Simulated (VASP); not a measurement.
These are PBE GGA, VASP's PBE PAW potentials (set 64) (plane waves; VASP 6.6.1) values and carry that method's errors.

VASP ran on this input.

POSCAR:
```
MoS2
44.4297610
  0.0716529826   0.0000000000   0.0000000000
 -0.0358264913   0.0620533135   0.0000000000
  0.0000000000   0.0000000000   0.5000000038
Mo S
2 4
Cartesian
  0.0358265271   0.0206844172   0.0757198667
 -0.0000000358   0.0413688964   0.4242801371
 -0.0000000358   0.0413688964   0.1108725476
  0.0358265271   0.0206844172   0.3891274563
  0.0358265271   0.0206844172   0.4594184202
 -0.0000000358   0.0413688964   0.0405815837
```

**KPOINTS**
```
k-points along high-symmetry lines
10
Line-mode
Reciprocal
  0.000000   0.000000   0.000000 ! GAMMA
  0.500000   0.000000   0.000000 ! M

  0.500000   0.000000   0.000000 ! M
  0.333333   0.333333   0.000000 ! K

  0.333333   0.333333   0.000000 ! K
  0.000000   0.000000   0.000000 ! GAMMA

  0.000000   0.000000   0.000000 ! GAMMA
  0.000000   0.000000   0.500000 ! A

  0.000000   0.000000   0.500000 ! A
  0.500000   0.000000   0.500000 ! L

  0.500000   0.000000   0.500000 ! L
  0.333333   0.333333   0.500000 ! H

  0.333333   0.333333   0.500000 ! H
  0.000000   0.000000   0.500000 ! A

  0.500000   0.000000   0.500000 ! L
  0.500000   0.000000   0.000000 ! M

  0.333333   0.333333   0.500000 ! H
  0.333333   0.333333   0.000000 ! K
```

### INCAR
```
! general
SYSTEM  = MoS2
PREC    = Accurate
ENCUT   = 400
LREAL   = .False.
LASPH   = .True.
ICHARG  = 11

! electronic loop
EDIFF   = 1E-6
NELM    = 100
ALGO    = Normal
LMAXMIX = 4

! smearing
ISMEAR  = 0
SIGMA   = 0.05

! functional
GGA     = PE

! output
LWAVE   = .False.
LCHARG  = .False.
```

POTCAR, in this order: Mo_sv S (PBE.64 set). Program: vasp_std. Read from the step before: CHGCAR.

Output

### OSZICAR
```
       N       E                     dE             d eps       ncg     rms          rms(c)
DAV:   1     0.371951964140E+03    0.37195E+03   -0.25821E+04  7148   0.119E+03
DAV:   2    -0.192686556730E+02   -0.39122E+03   -0.38311E+03  7256   0.321E+02
DAV:   3    -0.419732934061E+02   -0.22705E+02   -0.22438E+02  6899   0.687E+01
DAV:   4    -0.427435898268E+02   -0.77030E+00   -0.76771E+00  7526   0.121E+01
DAV:   5    -0.427648349745E+02   -0.21245E-01   -0.21228E-01  7320   0.190E+00
DAV:   6    -0.427655660900E+02   -0.73112E-03   -0.73095E-03  7800   0.316E-01
DAV:   7    -0.427655867428E+02   -0.20653E-04   -0.20642E-04  7512   0.440E-02
DAV:   8    -0.427655875391E+02   -0.79627E-06   -0.79596E-06  5935   0.744E-03
   1 F= -.42765588E+02 E0= -.42765588E+02  d E =-.248195E-15
```

**OUTCAR**
```
 val. band max:        1.3295161623   @ k =   0.0000   0.0000   0.5000

 cond. band min:       2.7545461124   @ k =   0.3333   0.3333   0.0000



 k-point     1 :       0.0000    0.0000    0.0000
  band No.  band energies     occupation
      1     -59.7737      2.00000
      2     -59.7737      2.00000
      3     -33.9155      2.00000
      4     -33.9152      2.00000
      5     -33.7129      2.00000
      6     -33.7128      2.00000
      7     -33.7128      2.00000
      8     -33.7128      2.00000
      9     -13.0075      2.00000
     10     -12.9654      2.00000
     11     -11.7201      2.00000
     12     -11.6481      2.00000
     13      -4.6499      2.00000
     14      -4.4177      2.00000
     15      -1.5207      2.00000
     16      -1.5207      2.00000
     17      -1.5191      2.00000
     18      -1.5191      2.00000
     19      -0.9884      2.00000
     20      -0.4179      2.00000
     21      -0.4178      2.00000
     22      -0.4121      2.00000
     23      -0.4120      2.00000
     24      -0.3811      2.00000
     25       0.9518      2.00000
     26       1.3295      2.00000
     27       3.8466      0.00000
     28       3.8504      0.00000
     29       3.8562      0.00000
     30       3.8763      0.00000
     31       4.0941      0.00000

 k-point     2 :       0.0556    0.0000    0.0000
  band No.  band energies     occupation
      1     -59.7726      2.00000
      2     -59.7726      2.00000
      3     -33.9133      2.00000
      4     -33.9130      2.00000
      5     -33.7244      2.00000
      6     -33.7243      2.00000
      7     -33.7155      2.00000
      8     -33.7155      2.00000
      9     -12.9617      2.00000
     10     -12.9197      2.00000
     11     -11.7008      2.00000
     12     -11.6297      2.00000
     13      -4.5969      2.00000
     14      -4.3650      2.00000
     15      -1.6263      2.00000
     16      -1.6242      2.00000
     17      -1.4730      2.00000
     18      -1.4710      2.00000
...
```

The density is held fixed in this step, so its total energy and stress have no physical meaning. The cell holds a wide vacuum, so values per volume refer to the whole cell.

The cell is a sheet with vacuum, built from a database entry that may be metastable or hypothetical.
